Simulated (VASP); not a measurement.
Consider the following.

```xyz
2
Lattice="0.0000 2.1888 2.1888 2.1888 0.0000 2.1888 2.1888 2.1888 0.0000" Properties=species:S:1:pos:R:3 pbc="T T T"
Al     0.0000     0.0000    -0.0250
N      1.0944     1.0944     1.0944
```

Calculation: PBEsol GGA, VASP's PBE PAW potentials (set 64) (plane waves; VASP). Run with 600 eV cut-off, 10×10×10 Γ-centred mesh, Gaussian smearing of 0.050 eV, potentials Al N.

**Question.** Give the force on each atom (eV/Å).

**Answer.** 
```tsv
atom	Fx	Fy	Fz
Al1	0.000	0.000	0.360
N2	0.000	0.000	-0.360
```

**Question.** Give the stress tensor in GPa (positive for a compressed cell).

**Answer.** 
```
-0.02  -1.73   0.00
-1.73  -0.02   0.00
 0.00   0.00  -0.14
```
The pressure is its mean diagonal, -0.06 GPa.

The compound is AlN in the zinc blende structure, a metastable form; wurtzite is the usual one. This cell was strained or had an atom moved on purpose.
